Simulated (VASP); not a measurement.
Data:

```cif
data_ClNa
_chemical_formula_sum 'Na1 Cl1'
_space_group_name_H-M_alt 'P 1'
_space_group_IT_number 1
_cell_length_a 3.95555
_cell_length_b 3.95555
_cell_length_c 3.95555
_cell_angle_alpha 60.000
_cell_angle_beta 60.000
_cell_angle_gamma 60.000
loop_
_space_group_symop_operation_xyz
  'x, y, z'
loop_
_atom_site_label
_atom_site_type_symbol
_atom_site_fract_x
_atom_site_fract_y
_atom_site_fract_z
_atom_site_occupancy
Na1 Na 0.00000 0.00000 0.00000 1
Cl1 Cl 0.50000 0.50000 0.50000 1
```

Calculation: MS2 meta-GGA, VASP's PBE PAW potentials (set 64) (plane waves; VASP 6.6.1). Numerical set-up: 520 eV cut-off, 8×8×8 Γ-centred mesh, Gaussian smearing of 0.050 eV, potentials Na_pv Cl.

Q: Give the energy at these volumes per atom, relative to the lowest: 20.54, 21.20, 21.85, 22.51, 23.16 Å³.

A: 7.8, 2.1, 0.0, 1.7, 6.2 meV/atom. A third-order Birch-Murnaghan fit gives B0 of about 28 GPa. The points scatter too much about the fit, over too narrow a range of volumes, to fix B0′.

The compound is NaCl in the rock salt structure. It was relaxed first.
